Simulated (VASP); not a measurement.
All values below come from optB86b-vdW, VASP's PBE PAW potentials (set 64) (plane waves; VASP).

Input for VASP

**INCAR**
```
# general
SYSTEM   = Bi
PREC     = Accurate
ENCUT    = 520
LREAL    = .False.
LASPH    = .True.

# electronic loop
EDIFF    = 1E-7
NELM     = 100
ALGO     = Normal
LMAXMIX  = 4

# smearing
ISMEAR   = 1
SIGMA    = 0.1

# functional
GGA      = MK
LUSE_VDW = .True.
AGGAC    = 0.0
PARAM1   = 0.1234
PARAM2   = 1.0

# ions
IBRION   = 2
NSW      = 30
ISIF     = 4
EDIFFG   = -0.01

# output
LWAVE    = .False.
LCHARG   = .False.
```

KPOINTS:
```
Automatic mesh
0
G
  10 10 10
```

### POSCAR
```
Bi
1.0
  4.0622442731  -2.2306400360  -0.0074246212
  4.0622442731   2.2306400360  -0.0074246212
  2.8440667473   0.0000000000   3.6590877220
Bi
2
direct
  0.2359380081   0.2359380081   0.2359380081
  0.7640619919   0.7640619919   0.7640619919
```

POTCAR, in this order: Bi_d (PBE.64 set). Program: vasp_std.

The run wrote:

File OSZICAR:
```
       N       E                     dE             d eps       ncg     rms          rms(c)
DAV:   1     0.299929259352E+03    0.29993E+03   -0.16699E+04  4411   0.193E+03
DAV:   2     0.222728743511E+02   -0.27766E+03   -0.27339E+03  4423   0.460E+02
DAV:   3    -0.402856468855E+00   -0.22676E+02   -0.22278E+02  5105   0.154E+02
DAV:   4    -0.120951051955E+01   -0.80665E+00   -0.80315E+00  4914   0.313E+01
DAV:   5    -0.125215826980E+01   -0.42648E-01   -0.42646E-01  5981   0.651E+00    0.107E+00
DAV:   6    -0.124767052438E+01    0.44877E-02   -0.20301E-02  5473   0.151E+00    0.633E-01
DAV:   7    -0.124627802467E+01    0.13925E-02   -0.12059E-02  5309   0.133E+00    0.107E-01
DAV:   8    -0.124650093222E+01   -0.22291E-03   -0.13191E-03  4762   0.445E-01    0.206E-02
DAV:   9    -0.124652197757E+01   -0.21045E-04   -0.55526E-05  5841   0.676E-02    0.853E-03
DAV:  10    -0.124652203496E+01   -0.57388E-07   -0.67487E-06  4783   0.253E-02    0.184E-03
DAV:  11    -0.124652253921E+01   -0.50425E-06   -0.66161E-07  3853   0.576E-03    0.106E-03
DAV:  12    -0.124652256752E+01   -0.28305E-07   -0.17050E-07  3643   0.416E-03
   1 F= -.12465226E+01 E0= -.12465948E+01  d E =-.124652E+01
       N       E                     dE             d eps       ncg     rms          rms(c)
DAV:   1    -0.124702843883E+01   -0.50590E-03   -0.22687E+00  4864   0.103E+01    0.252E-01
DAV:   2    -0.125263555265E+01   -0.56071E-02   -0.70768E-02  6460   0.319E+00    0.146E-01
DAV:   3    -0.125196529999E+01    0.67025E-03   -0.15098E-03  6469   0.546E-01    0.356E-02
DAV:   4    -0.125196431195E+01    0.98803E-06   -0.38473E-04  6198   0.193E-01    0.910E-03
DAV:   5    -0.125196516610E+01   -0.85415E-06   -0.24433E-05  4847   0.629E-02    0.275E-03
DAV:   6    -0.125196522320E+01   -0.57096E-07   -0.16530E-06  6198   0.152E-02    0.142E-03
DAV:   7    -0.125196521631E+01    0.68862E-08   -0.15719E-07  2493   0.430E-03
   2 F= -.12519652E+01 E0= -.12520125E+01  d E =-.544265E-02
       N       E                     dE             d eps       ncg     rms          rms(c)
DAV:   1    -0.124025796913E+01    0.11707E-01   -0.72296E+00  4855   0.184E+01    0.449E-01
DAV:   2    -0.125741516304E+01   -0.17157E-01   -0.21938E-01  6481   0.532E+00    0.264E-01
DAV:   3    -0.125535690399E+01    0.20583E-02   -0.45621E-03  6398   0.910E-01    0.782E-02
DAV:   4    -0.125526704216E+01    0.89862E-04   -0.11186E-03  6509   0.366E-01    0.161E-02
DAV:   5    -0.125527197318E+01   -0.49310E-05   -0.11138E-04  4684   0.135E-01    0.483E-03
DAV:   6    -0.125527245115E+01   -0.47797E-06   -0.57103E-06  5980   0.246E-02    0.261E-03
DAV:   7    -0.125527250870E+01   -0.57547E-07   -0.67218E-07  4562   0.735E-03
   3 F= -.12552725E+01 E0= -.12552919E+01  d E =-.874994E-02
       N       E                     dE             d eps       ncg     rms          rms(c)
DAV:   1    -0.125522944626E+01    0.43005E-04   -0.22114E-02  4867   0.101E+00    0.256E-02
DAV:   2    -0.125529076039E+01   -0.61314E-04   -0.75733E-04  6450   0.346E-01    0.145E-02
DAV:   3    -0.125528452774E+01    0.62327E-05   -0.13482E-05  6566   0.533E-02    0.402E-03
DAV:   4    -0.125528441385E+01    0.11389E-06   -0.37462E-06  6184   0.195E-02    0.878E-04
DAV:   5    -0.125528437145E+01    0.42400E-07   -0.26996E-07  3287   0.705E-03
   4 F= -.12552844E+01 E0= -.12553040E+01  d E =-.876180E-02
       N       E                     dE             d eps       ncg     rms          rms(c)
DAV:   1    -0.125855131864E+01   -0.32669E-02   -0.14268E-01  4678   0.313E+00    0.283E-01
DAV:   2    -0.125686250508E+01    0.16888E-02   -0.58428E-03  6195   0.130E+00    0.183E-01
DAV:   3    -0.125563753857E+01    0.12250E-02   -0.18983E-03  5668   0.103E+00    0.189E-02
DAV:   4    -0.125568724735E+01   -0.49709E-04   -0.65654E-04  4723   0.348E-01    0.903E-03
DAV:   5    -0.125568838462E+01   -0.11373E-05   -0.24030E-05  5423   0.531E-02    0.346E-03
DAV:   6    -0.125568818018E+01    0.20444E-06   -0.14705E-06  5926   0.237E-02    0.869E-04
DAV:   7    -0.125568817350E+01    0.66766E-08   -0.20040E-07  2720   0.569E-03
   5 F= -.12556882E+01 E0= -.12557276E+01  d E =-.403802E-03
       N       E                     dE             d eps       ncg     rms          rms(c)
DAV:   1    -0.125885340939E+01   -0.31652E-02   -0.15018E-01  4669   0.321E+00    0.290E-01
DAV:   2    -0.125707624359E+01    0.17772E-02   -0.61301E-03  6199   0.134E+00    0.187E-01
DAV:   3    -0.125578815277E+01    0.12881E-02   -0.20014E-03  5659   0.106E+00    0.194E-02
DAV:   4    -0.125584041824E+01   -0.52265E-04   -0.69017E-04  4723   0.357E-01    0.927E-03
DAV:   5    -0.125584162212E+01   -0.12039E-05   -0.25332E-05  5403   0.546E-02    0.357E-03
DAV:   6    -0.125584140834E+01    0.21378E-06   -0.15681E-06  6033   0.244E-02    0.890E-04
DAV:   7    -0.125584140162E+01    0.67193E-08   -0.20070E-07  2811   0.569E-03
   6 F= -.12558414E+01 E0= -.12559016E+01  d E =-.557030E-03
```

File OUTCAR:
```
------------------------ aborting loop because EDIFF is reached ----------------------------------------
  FORCE on cell =-STRESS in cart. coord.  units (eV):
  Direction    XX          YY          ZZ          XY          YZ          ZX
  --------------------------------------------------------------------------------------
  Total        1.1150174      1.1198753      1.1193394     -0.0000000      0.0000000     -0.0016142
  in kB       26.9015535     27.0187584     27.0058291     -0.0000000      0.0000000     -0.0389460
  external PRESSURE =      26.9753803 kB  Pullay stress =       0.0000000 kB
  volume of cell :       66.41
      direct lattice vectors                 reciprocal lattice vectors
     4.013075322 -2.246702810 -0.033533137     0.123805086 -0.222548349 -0.094260872
     4.013075322  2.246702810 -0.033533137     0.123805086  0.222548349 -0.094260872
     2.786125637  0.000000000  3.659381851     0.002269002  0.000000000  0.271542658
 POSITION                                       TOTAL-FORCE (eV/Angst)
 -----------------------------------------------------------------------------------
      2.58209      0.00000      0.85788         0.000022      0.000000      0.000007
      8.23019      0.00000      2.73443        -0.000022     -0.000000     -0.000007
 -----------------------------------------------------------------------------------
    total drift:                                0.000000     -0.000000      0.000000
  FREE ENERGIE OF THE ION-ELECTRON SYSTEM (eV)
  ---------------------------------------------------
  free  energy   TOTEN  =        -1.2558414016 eV

  energy  without entropy=       -1.2560220214  energy(sigma->0) =       -1.25590161

 reached required accuracy - stopping structural energy minimisation
```
(Selected blocks of OUTCAR.)

CONTCAR:
```
Bi
   1.00000000000000
     4.0130753224929618   -2.2467028100171418   -0.0335331371784444
     4.0130753224929618    2.2467028100171418   -0.0335331371784444
     2.7861256368963008    0.0000000000000000    3.6593818508859552
  Bi
     2
Direct
     0.2388106593298556    0.2388106593298556    0.2388106593459269
     0.7611893406701444    0.7611893406701444    0.7611893406540732
```

### OUTCAR
```
 val. band max:        6.8102888788   @ k =  -0.3000   0.5000   0.3000

 cond. band min:       6.9420075437   @ k =   0.4000   0.1000   0.1000


 Fermi energy:         6.8386173026

 k-point     1 :       0.0000    0.0000    0.0000
  band No.  band energies     occupation
      1     -16.0603      2.00000
      2     -16.0603      2.00000
      3     -15.8881      2.00000
      4     -15.8881      2.00000
      5     -15.8798      2.00000
      6     -15.6772      2.00000
      7     -15.6703      2.00000
      8     -15.6703      2.00000
      9     -15.5319      2.00000
     10     -15.5319      2.00000
     11      -6.5368      2.00000
     12      -0.4375      2.00000
     13       5.3573      2.00000
     14       5.5519      2.00000
     15       5.5519      2.00000
     16       9.7920      0.00000
     17      10.0158      0.00000
     18      10.0158      0.00000
     19      12.4392      0.00000

 k-point     2 :       0.1000    0.0000   -0.0000
  band No.  band energies     occupation
      1     -16.0502      2.00000
      2     -16.0492      2.00000
      3     -15.8837      2.00000
      4     -15.8820      2.00000
      5     -15.8741      2.00000
      6     -15.6823      2.00000
      7     -15.6754      2.00000
      8     -15.6745      2.00000
      9     -15.5444      2.00000
     10     -15.5430      2.00000
     11      -6.4377      2.00000
     12      -0.6960      2.00000
     13       5.4043      2.00000
     14       5.5660      2.00000
     15       5.6077      2.00000
     16       9.4785      0.00000
     17       9.5938      0.00000
     18       9.7163      0.00000
     19      12.0722      0.00000

 k-point     3 :       0.2000    0.0000   -0.0000
  band No.  band energies     occupation
      1     -16.0212      2.00000
      2     -16.0167      2.00000
      3     -15.8715      2.00000
      4     -15.8645      2.00000
      5     -15.8572      2.00000
      6     -15.6984      2.00000
      7     -15.6903      2.00000
...
```

Unless said otherwise, spin-orbit coupling is left out, though it shifts the bands of the heavy elements here. The printed band edges are taken from the points of the 10×10×10 mesh only, so the space between them is no proof of a gap: bismuth is a semimetal.

The compound is Bi in the a7 structure. This cell is one point of a volume scan, at 0.94 of the reference volume. Symmetry was kept, so distortions that lower it aren't found.
